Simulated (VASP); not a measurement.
Computed with PBE GGA, VASP's PBE PAW potentials (set 64) (plane waves; VASP).

The input files of a VASP run:

POSCAR:
```
BN
2.5551250
  0.5000000240  -0.8660255322   0.0000000000
  0.5000000240   0.8660255322   0.0000000000
  0.0000000000   0.0000000000   1.6537069865
B N
2 2
Cart
  0.5000000240  -0.2886757547   0.8272459966
  0.5000000240   0.2886757547   0.0003925034
  0.5000000240  -0.2886757547   1.4466011098
  0.5000000240   0.2886757547   0.6197476166
```

INCAR:
```
SYSTEM = BN
PREC = Accurate
ENCUT = 520
EDIFF = 1E-8
NELM = 100
ALGO = Normal
LREAL = .FALSE.
LASPH = .TRUE.
ISMEAR = 0
SIGMA = 0.01
GGA = PE
LWAVE = .FALSE.
LCHARG = .FALSE.
IBRION = 8
NSW = 1
LEPSILON = .TRUE.
```

**KPOINTS**
```
Automatic mesh
0
Gamma
10 10 5
0 0 0
```

POTCAR, in this order: B N (PBE.64 set). Program: vasp_std.

Output

File OUTCAR:
```


 HEAD OF MICROSCOPIC STATIC DIELECTRIC TENSOR (INDEPENDENT PARTICLE, excluding Hartree and local field effects)
 ------------------------------------------------------
           4.668644     0.000000     0.000000
           0.000000     4.668645     0.000000
           0.000000     0.000000     4.825563
 ------------------------------------------------------

 MACROSCOPIC STATIC DIELECTRIC TENSOR (including local field effects in DFT)
 ------------------------------------------------------
           4.570113    -0.000000     0.000000
           0.000000     4.570113     0.000000
           0.000000     0.000000     4.731777
 ------------------------------------------------------

 PIEZOELECTRIC TENSOR (including local field effects)  for field in x, y, z        (e  Angst)
          XX          YY          ZZ          XY          YZ          ZX
  --------------------------------------------------------------------------------
  x     0.00000    -0.00000    -0.00000     0.00000     0.00000     0.91907
  y     0.00000     0.00000     0.00000     0.00000     0.91907     0.00000
  z     0.77073     0.77073    -1.59027     0.00000     0.00000     0.00000

 PIEZOELECTRIC TENSOR (including local field effects)  for field in x, y, z        (C/m^2)
          XX          YY          ZZ          XY          YZ          ZX
  --------------------------------------------------------------------------------
  x     0.00000    -0.00000    -0.00000     0.00000     0.00000     0.61636
  y     0.00000     0.00000     0.00000     0.00000     0.61636     0.00000
  z     0.51687     0.51687    -1.06649     0.00000     0.00000     0.00000

 BORN EFFECTIVE CHARGES (including local field effects) (in |e|, cummulative output)
 ---------------------------------------------------------------------------------
 ion    1
    1     1.84797     0.00000     0.00000
    2     0.00000     1.84797     0.00000
    3     0.00000     0.00000     1.94658
 ion    2
    1     1.84797    -0.00000     0.00000
    2     0.00000     1.84797    -0.00000
    3     0.00000     0.00000     1.94658
 ion    3
    1    -1.84797     0.00000     0.00000
    2     0.00000    -1.84797     0.00000
    3     0.00000     0.00000    -1.94658
 ion    4
    1    -1.84797     0.00000     0.00000
    2     0.00000    -1.84797    -0.00000
    3     0.00000     0.00000    -1.94658

   1 f  =   33.290404 THz   209.169778 2PiTHz 1110.448354 cm-1   137.677987 meV

   2 f  =   31.223961 THz   196.185930 2PiTHz 1041.519216 cm-1   129.131867 meV

   3 f  =   31.223957 THz   196.185911 2PiTHz 1041.519111 cm-1   129.131854 meV

   4 f  =   30.252062 THz   190.079308 2PiTHz 1009.100153 cm-1   125.112417 meV

   5 f  =   28.569047 THz   179.504618 2PiTHz  952.960838 cm-1   118.152032 meV

   6 f  =   28.227115 THz   177.356195 2PiTHz  941.555211 cm-1   116.737915 meV

   7 f  =   28.227112 THz   177.356177 2PiTHz  941.555116 cm-1   116.737904 meV

   8 f  =   14.145965 THz    88.881718 2PiTHz  471.858595 cm-1    58.502983 meV

   9 f  =   14.145963 THz    88.881709 2PiTHz  471.858548 cm-1    58.502977 meV

  10 f/i=    0.002258 THz     0.014190 2PiTHz    0.075333 cm-1     0.009340 meV

  11 f/i=    0.002258 THz     0.014190 2PiTHz    0.075333 cm-1     0.009340 meV

  12 f/i=    0.003192 THz     0.020053 2PiTHz    0.106458 cm-1     0.013199 meV

 MACROSCOPIC STATIC DIELECTRIC TENSOR IONIC CONTRIBUTION
 ------------------------------------------------------
           2.125764    -0.000000     0.000000
          -0.000000     2.125765     0.000000
           0.000000     0.000000     2.512770
 ------------------------------------------------------

 ELASTIC MODULI CONTR FROM IONIC RELAXATION (kBar)
 Direction    XX          YY          ZZ          XY          YZ          ZX
 --------------------------------------------------------------------------------
 XX        -110.6182     96.5730     -0.0955      0.0000     -0.0000     -0.0000
 YY          96.5730   -110.6182     -0.0955     -0.0000     -0.0000      0.0000
 ZZ          -0.0955     -0.0955     -0.0013      0.0000     -0.0000     -0.0000
 XY           0.0000     -0.0000      0.0000   -103.5956      0.0000     -0.0000
 YZ           0.0000     -0.0000     -0.0000      0.0000    -31.6274      0.0000
 ZX          -0.0000      0.0000     -0.0000      0.0000      0.0000    -24.8919
 --------------------------------------------------------------------------------

 PIEZOELECTRIC TENSOR IONIC CONTR  for field in x, y, z        (C/m^2)
          XX          YY          ZZ          XY          YZ          ZX
  --------------------------------------------------------------------------------
  x    -0.00000     0.00000    -0.00000     0.00000     0.00000    -0.21645
  y     0.00000    -0.00000    -0.00000     0.00000    -0.24398     0.00000
  z    -0.12500    -0.12500    -0.00170     0.00000    -0.00000    -0.00000
```
(Selected blocks of OUTCAR.)

The compound is BN in the wurtzite structure, a metastable high-pressure form. It was relaxed first. In this hexagonal crystal the ionic YZ and ZX shear terms must be equal, both in the elastic moduli and in the piezoelectric tensor (x with ZX, y with YZ). The differences printed here (-31.6 against -24.9 kBar, and -0.244 against -0.216 C/m^2) are numerical error, not a real anisotropy.
